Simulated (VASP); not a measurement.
# YS (Fm-3m) in VASP: notebook

YS is run at these levels: revPBE, r2SCAN; tasks: electric field gradients.

Everything below comes from runs of VASP 6.6.1. Logs are shortened: lines on timing, memory, paths and dates and some standing lists are left out, and cuts for length are marked.

### 1 The cell of the first run

It takes space group Fm-3m (No. 225, cubic). Conventional cell: a = 5.094 Å, b = 5.094 Å, c = 5.094 Å, α = 90.00°, β = 90.00°, γ = 90.00°. Within 3.4 Å of Y (site symmetry m-3m) lie 6 S at 2.55 Å. Within 3.4 Å of S (site symmetry m-3m) lie 6 Y at 2.55 Å.

### 2 Electric field gradients, revPBE

INCAR

```
SYSTEM = YS
ALGO = Normal
EDIFF = 1E-8
ENCUT = 400
GGA = RE
GGA_COMPAT = .FALSE.
ISIF = 2
ISMEAR = -1
LASPH = .TRUE.
LCHARG = .FALSE.
LEFG = .TRUE.
LREAL = .FALSE.
LWAVE = .FALSE.
NBANDS = 16
NELM = 120
PREC = Accurate
SIGMA = 0.03
```

KPOINTS

```
k-points
0
G
  9 9 9
  0 0 0
```

POSCAR

```
YS
1.0
    0.0000000000      2.5469790407      2.5469790407
    2.5469790407      0.0000000000      2.5469790407
    2.5469790407      2.5469790407      0.0000000000
Y S
1 1
Direct
    0.5000000000      0.5000000000      0.5000000000
    0.0000000000      0.0000000000      0.0000000000
```

Potentials or basis: VASP PAW PBE potentials, release 64 (Y_sv, S).

On the command line:

```sh
cat potpaw_PBE.64/Y_sv/POTCAR potpaw_PBE.64/S/POTCAR > POTCAR
mpirun -np 1 vasp_std > vasp.out
```

OUTCAR:

```text
SYSTEM = YS
   EDIFF = 1E-8
   ENCUT = 400
   GGA = RE
   ISIF = 2
   ISMEAR = -1
   LASPH = .TRUE.
   LREAL = .FALSE.
   NELM = 120
   PREC = Accurate

 ion  position               nearest neighbor table
   1  0.500  0.500  0.500-   2 2.55   2 2.55   2 2.55   2 2.55   2 2.55   2 2.55
   2  0.000  0.000  0.000-   1 2.55   1 2.55   1 2.55   1 2.55   1 2.55   1 2.55

  LATTYP: Found a face centered cubic cell.
 ALAT       =     5.0939580814

  Lattice vectors:

 A1 = (   0.0000000000,   2.5469790407,   2.5469790407)
 A2 = (   2.5469790407,   0.0000000000,   2.5469790407)
 A3 = (   2.5469790407,   2.5469790407,   0.0000000000)

Analysis of symmetry for initial positions (statically):
=====================================================================
 Subroutine PRICEL returns:
 Original cell was already a primitive cell.

 Routine SETGRP: Setting up the symmetry group for a
 face centered cubic supercell.

 Subroutine GETGRP returns: Found 48 space group operations
 (whereof 48 operations were pure point group operations)
 out of a pool of 48 trial point group operations.

The static configuration has the point symmetry O_h .

Analysis of symmetry for dynamics (positions and initial velocities):
=====================================================================
 Subroutine PRICEL returns:
 Original cell was already a primitive cell.

 Routine SETGRP: Setting up the symmetry group for a
 face centered cubic supercell.

 Subroutine GETGRP returns: Found 48 space group operations
 (whereof 48 operations were pure point group operations)
 out of a pool of 48 trial point group operations.

The dynamic configuration has the point symmetry O_h .

 Subroutine INISYM returns: Found 48 space group operations
 (whereof 48 operations are pure point group operations),
 and found     1 'primitive' translations

----------------------------------------------------------------------------------------

                                     Primitive cell

  volume of cell :      33.0450

  direct lattice vectors                    reciprocal lattice vectors
     0.000000000  2.546979041  2.546979041    -0.196310999  0.196310999  0.196310999
     2.546979041  0.000000000  2.546979041     0.196310999 -0.196310999  0.196310999
     2.546979041  2.546979041  0.000000000     0.196310999  0.196310999 -0.196310999

  length of vectors
     3.601972302  3.601972302  3.601972302     0.340020624  0.340020624  0.340020624

  position of ions in fractional coordinates (direct lattice)
     0.500000000  0.500000000  0.500000000
     0.000000000  0.000000000  0.000000000

  ion indices of the primitive-cell ions
   primitive index   ion index
                 1           1
                 2           2

----------------------------------------------------------------------------------------

 KPOINTS: k-points

Automatic generation of k-mesh.
 Grid dimensions read from file:
 generate k-points for:    9    9    9

 Generating k-lattice:

  Cartesian coordinates                     Fractional coordinates (reciprocal lattice)
    -0.021812333  0.021812333  0.021812333     0.111111111  0.000000000  0.000000000
     0.021812333 -0.021812333  0.021812333     0.000000000  0.111111111  0.000000000
     0.021812333  0.021812333 -0.021812333     0.000000000  0.000000000  0.111111111

  Length of vectors
     0.037780069  0.037780069  0.037780069

  Shift w.r.t. Gamma in fractional coordinates (k-lattice)
     0.000000000  0.000000000  0.000000000

 Subroutine IBZKPT returns following result:
 ===========================================

 Found     35 irreducible k-points:

 Following reciprocal coordinates:
            Coordinates               Weight
  0.000000  0.000000  0.000000      1.000000
  0.111111  0.000000  0.000000      8.000000
  0.222222  0.000000  0.000000      8.000000
  0.333333  0.000000  0.000000      8.000000
  0.444444  0.000000  0.000000      8.000000
  0.111111  0.111111  0.000000      6.000000
[... 16 lines left out ...]
 -0.333333  0.333333  0.000000     12.000000
  0.444444  0.444444  0.000000      6.000000
 [... further k-points ...]
   k-points           NKPTS =     35   k-points in BZ     NKDIM =     35   number of bands    NBANDS=     16
   number of dos      NEDOS =    301   number of ions     NIONS =      2
   total plane-waves  NPLWV =  13824
   dimension x,y,z NGX =    24 NGY =   24 NGZ =   24
   dimension x,y,z NGXF=    48 NGYF=   48 NGZF=   48
   ions per type =               1   1
   NGX,Y,Z   is equivalent  to a cutoff of  11.08, 11.08, 11.08 a.u.
   NGXF,Y,Z  is equivalent  to a cutoff of  22.15, 22.15, 22.15 a.u.
 SYSTEM =  YS
   PREC   = accura    normal or accurate (medium, high low for compatibility)
   ISTART =      0    job   : 0-new  1-cont  2-samecut
   ICHARG =      2    charge: 1-file 2-atom 10-const
   ISPIN  =      1    spin polarized calculation?
   LNONCOLLINEAR =      F non collinear calculations
   LSORBIT =      F    spin-orbit coupling
   LASPH  =      T    aspherical Exc in radial PAW
   ENCUT  =  400.0 eV  29.40 Ry    5.42 a.u.   5.87  5.87  5.87*2*pi/ulx,y,z
   NELM   =    120;   NELMIN=  2; NELMDL= -5     # of ELM steps
   EDIFF  = 0.1E-07   stopping-criterion for ELM
   LREAL  =      F    real-space projection
   EDIFFG = 0.1E-06   stopping-criterion for IOM
   NSW    =      0    number of steps for IOM
   IBRION =     -1    ionic relax: 0-MD 1-quasi-New 2-CG
   NFREE  =      0    steps in history (QN), initial steepest desc. (CG)
   ISIF   =      2    stress and relaxation
   ISYM   =      2    0-nonsym 1-usesym 2-fastsym
   POTIM  = 0.5000    time-step for ionic-motion
   TEBEG  =    0.0;   TEEND  =   0.0 temperature during run
   PSTRESS=    0.0 pullay stress
   NELECT =      17.0000    total number of electrons
   NUPDOWN=      -1.0000    fix difference up-down
   EMIN   =  10.00;   EMAX   =-10.00  energy-range for DOS
   EFERMI =   0.00;   METHOD = LEGACY
   ISMEAR =    -1;   SIGMA  =   0.03  broadening in eV -4-tet -1-fermi 0-gaus
   EFERMI_NEDOS =   21; number of points for ismear=-14 and -15
   IALGO  =     38    algorithm
   IMIX   =      4    mixing-type and parameters
     AMIX     =   0.40;   BMIX     =  1.00
     AMIX_MAG =   1.60;   BMIX_MAG =  1.00
  volume/ion in A,a.u.               =      16.52       111.50
  Fermi-wavevector in a.u.,A,eV,Ry     =   1.311764  2.478875 23.411889  1.720725
  Thomas-Fermi vector in A             =   2.442203
   LORBIT       =      0    0 simple, 1 ext, 2 COOP (PROOUT), +10 PAW based schemes
   GGA     = RE    functional components
   LHFCALC =     F    Hartree Fock is set to
   AEXX    =    0.0000 exact exchange contribution
   IVDW    =     0    specifies the selected vdW correction
   LEPSILON=     F    determine dielectric tensor
   LRPA    =     F    only Hartree local field effects (RPA)
 non-spin polarized calculation
  energy-cutoff  :      400.00
  volume of cell :       33.05
 maximum number of plane-waves:       612
   NGX = 11   NGY = 11   NGZ = 11

 number of electron      17.0000001 magnetization

 Free energy of the ion-electron system (eV)
  ---------------------------------------------------
  ext. energy  EPLUGINS =         0.00000000
  ---------------------------------------------------
  free energy    TOTEN  =       -12.94035339 eV

  energy without entropy =      -12.93634368  energy(sigma->0) =      -12.93834854

 E-fermi :   8.6815     XC(G=0): -11.5318

 val. band max:        8.6696684900   @ k =   0.1111   0.0000   0.0000
 cond. band min:       8.6910938062   @ k =   0.4444   0.2222   0.1111
 fundamental gap:      0.0214253162
 Fermi energy:         8.6815416609

 k-point     1 :       0.0000    0.0000    0.0000
  band No.  band energies     occupation
      1     -33.8869      2.00000
      2     -13.8086      2.00000
      3     -13.8086      2.00000
      4     -13.8086      2.00000
      5      -7.0984      2.00000
      6       5.4766      2.00000
[... 8 lines left out ...]
     15      15.9317      0.00000
     16      23.6929      0.00000

 k-point     2 :       0.1111    0.0000    0.0000
  band No.  band energies     occupation
      1     -33.8765      2.00000
      2     -13.9569      2.00000
      3     -13.8165      2.00000
      4     -13.8165      2.00000
      5      -6.8401      2.00000
      6       4.6607      2.00000
[... 8 lines left out ...]
     15      16.6836      0.00000
     16      22.4585      0.00000

 k-point     3 :       0.2222    0.0000    0.0000
  band No.  band energies     occupation
      1     -33.8501      2.00000
      2     -14.2999      2.00000
      3     -13.8364      2.00000
      4     -13.8364      2.00000
      5      -6.1891      2.00000
      6       3.1640      2.00000
[... 8 lines left out ...]
     15      18.3474      0.00000
     16      20.7998      0.00000

 k-point     4 :       0.3333    0.0000    0.0000
  band No.  band energies     occupation
      1     -33.8198      2.00000
      2     -14.6466      2.00000
      3     -13.8589      2.00000
      4     -13.8589      2.00000
      5      -5.4155      2.00000
      6       1.7954      2.00000
[... 8 lines left out ...]
     15      18.3634      0.00000
     16      18.3634      0.00000

 k-point     5 :       0.4444    0.0000    0.0000
  band No.  band energies     occupation
      1     -33.7999      2.00000
      2     -14.8540      2.00000
      3     -13.8733      2.00000
      4     -13.8733      2.00000
      5      -4.8544      2.00000
      6       0.9444      2.00000
[... 8 lines left out ...]
     15      17.1457      0.00000
     16      17.1457      0.00000

 k-point     6 :       0.1111    0.1111    0.0000
  band No.  band energies     occupation
      1     -33.8731      2.00000
      2     -13.9536      2.00000
      3     -13.8427      2.00000
      4     -13.8427      2.00000
      5      -6.7769      2.00000
      6       4.0206      2.00000
[... 8 lines left out ...]
     15      16.9054      0.00000
     16      22.1113      0.00000
[... 267 lines left out ...]
 k-point    21 :       0.4444    0.3333    0.0000
  band No.  band energies     occupation
      1     -33.7829      2.00000
      2     -14.5151      2.00000
      3     -14.1015      2.00000
      4     -14.0478      2.00000
      5      -6.0873      2.00000
      6       2.7412      2.00000
[... 8 lines left out ...]
     15      17.6785      0.00000
     16      18.7224      0.00000

 k-point    22 :      -0.4444    0.3333    0.0000
  band No.  band energies     occupation
      1     -33.7739      2.00000
      2     -14.5028      2.00000
      3     -14.2595      2.00000
      4     -14.0259      2.00000
      5      -5.8704      2.00000
      6       2.8504      2.00000
[... 8 lines left out ...]
     15      17.4006      0.00000
     16      19.3379      0.00000

 k-point    23 :      -0.3333    0.3333    0.0000
  band No.  band energies     occupation
      1     -33.7765      2.00000
      2     -14.4979      2.00000
      3     -14.3373      2.00000
      4     -13.9692      2.00000
      5      -5.5444      2.00000
      6       2.1643      2.00000
[... 8 lines left out ...]
     15      17.6200      0.00000
     16      19.1835      0.00000

 k-point    24 :       0.4444    0.4444    0.0000
  band No.  band energies     occupation
      1     -33.7739      2.00000
      2     -14.5377      2.00000
      3     -14.0876      2.00000
      4     -14.0876      2.00000
      5      -6.3353      2.00000
      6       3.1850      2.00000
[... 8 lines left out ...]
     15      18.3747      0.00000
     16      20.1419      0.00000

 [... further k-points ...]
[... 5 lines left out ...]
  --------------------------------------------------------------------------------------
  -------------------------------------------------------------------------------------
  Total        8.4480327      8.4480327      8.4480327      0.0000000      0.0000000      0.0000000
  in kB      409.6001040    409.6001040    409.6001040      0.0000000      0.0000000      0.0000000
  external PRESSURE =     409.6001040 kB  Pullay stress =       0.0000000 kB

 VOLUME and BASIS-vectors are now :
 -----------------------------------------------------------------------------
  energy-cutoff  :      400.00
  volume of cell :       33.05
      direct lattice vectors                 reciprocal lattice vectors
     0.000000000  2.546979041  2.546979041    -0.196310999  0.196310999  0.196310999
     2.546979041  0.000000000  2.546979041     0.196310999 -0.196310999  0.196310999
     2.546979041  2.546979041  0.000000000     0.196310999  0.196310999 -0.196310999

 POSITION                                       TOTAL-FORCE (eV/Angst)
 -----------------------------------------------------------------------------------
      2.54698      2.54698      2.54698         0.000000      0.000000      0.000000
      0.00000      0.00000      0.00000         0.000000      0.000000      0.000000
 -----------------------------------------------------------------------------------
    total drift:                                0.000000     -0.000000      0.000000

  FREE ENERGIE OF THE ION-ELECTRON SYSTEM (eV)
  ---------------------------------------------------
  free  energy   TOTEN  =       -12.9403533895 eV

  energy  without entropy=      -12.9363436824  energy(sigma->0) =      -12.93834854

 Electric field gradients (V/A^2)
---------------------------------------------------------------------
 ion       V_xx      V_yy      V_zz      V_xy      V_xz      V_yz
---------------------------------------------------------------------
   1      -0.000     0.000     0.000     0.000     0.000     0.000
   2      -0.000    -0.000    -0.000    -0.000    -0.000    -0.000
---------------------------------------------------------------------

 Electric field gradients after diagonalization (V/A^2)
 (convention: |V_zz| > |V_xx| > |V_yy|)
----------------------------------------------------------------------
 ion       V_xx      V_yy      V_zz     asymmetry (V_yy - V_xx)/ V_zz
----------------------------------------------------------------------
   1      -0.000    -0.000     0.000       0.000
   2       0.000     0.000    -0.001       0.000
----------------------------------------------------------------------

           NMR quadrupolar parameters

 Cq : quadrupolar parameter    Cq=e*Q*V_zz/h
 eta: asymmetry parameters     (V_yy - V_xx)/ V_zz
 Q  : nuclear electric quadrupole moment in mb (millibarn)
----------------------------------------------------------------------
 ion       Cq(MHz)       eta       Q (mb)
----------------------------------------------------------------------
   1       0.000       0.000       1.000
   2      -0.000       0.000       1.000
----------------------------------------------------------------------
```

It took 19 s on 1 thread of Intel Xeon 8481C, shared host; peak memory 0.15 GiB.

What came out:

| Quantity | Value |
| --- | --- |
| Free energy | -12.9404 eV |
| Pressure | 41.0 GPa |
| Band gap on the k mesh | zero (an odd number of electrons rules out a gap without spin polarisation) |
| Largest electric field gradient by atom | under 0.05 V/Å² on every atom |

Caveat: the cell stands under pressure; the PAW data sets were made with another functional, which shifts forces and pressure a little; an odd number of electrons without spin polarisation forces a metal; a magnetic or distorted state may lie lower.

(Part 1 of 2 ends here.)

The gap in the log of VASP goes by the Fermi energy; the results here count the filled bands.